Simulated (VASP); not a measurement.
Write the native input for VASP 6.6.1 that does the following.

* Task: single point
* Functional: PBE
* Potentials or basis: VASP PAW PBE potentials, release 64 (Al, N, Au)
* Cutoff: 520 eV
* k mesh: 4 × 4 × 4
* Occupations: fermi-dirac, width 0.05 eV
* Spin: no spin polarisation
* Dipole correction: no
* Further INCAR settings: ALGO = Normal; EDIFF = 1e-06; NBANDS = 20

The structure of Al3AuN (a cell with a defect) lies in POSCAR:

```
Al3AuN
1.0
    3.9996980000     -0.0073780000      0.0037230000
   -0.0073780000      3.9998640000     -0.0035630000
    0.0037230000     -0.0035630000      3.9974150000
Al N Au
3 1 1
Direct
    0.0089161331      0.9918908754      0.9906879602
    0.9932993475      0.4983988596      0.4917467267
    0.4854667171      0.5053900524     -0.0012059513
    0.4943206265     -0.0020324163      0.5016878165
    0.4971292002      0.4935667606      0.4923093465
```

The cell was built by a generator and needn't be a form met in nature.

These files were run (other wordings do the same):

INCAR

```
SYSTEM = Al3AuN
PREC     = Accurate       ! precision mode
ENCUT    = 520            ! plane-wave cutoff, eV
EDIFF    = 1E-6           ! SCF threshold, eV
ISMEAR   = -1             ! smearing method
SIGMA    = 0.05           ! smearing width, eV
LREAL    = .FALSE.        ! projectors in reciprocal space
LASPH    = .TRUE.         ! aspherical terms in the spheres
NELM     = 60             ! most SCF steps
ALGO     = Normal         ! electronic algorithm
ISIF     = 2              ! what is computed and relaxed
LWAVE    = .FALSE.        ! write WAVECAR
LCHARG   = .TRUE.         ! write CHGCAR
GGA      = PE             ! functional
LELF     = .TRUE.         ! ELF
LVHAR    = .TRUE.       
NBANDS   = 20             ! bands
```

KPOINTS

```
Automatic mesh
0
G
  4 4 4
  0 0 0
```

Potentials or basis: VASP PAW PBE potentials, release 64 (Al, N, Au).

The run is started by

```console
$ cat potpaw_PBE.64/Al/POTCAR potpaw_PBE.64/N/POTCAR potpaw_PBE.64/Au/POTCAR > POTCAR
$ mpirun -np 1 vasp_std > vasp.out
```

It gave:

* Pressure: 90.7 GPa
* Largest force: 2.044 eV/Å
* Band gap on the k mesh: none (metal or under the smearing width)

Caveat: the k mesh is coarse (spacing up to 0.39 Å⁻¹), so the values aren't converged; the pressure on the cell as given is tens of GPa.

Run time: 34 s on 1 thread of Intel(R) Xeon(R) Platinum 8375C CPU @ 2.90GHz (Ice Lake) (shared host), peak memory 0.19 GiB.
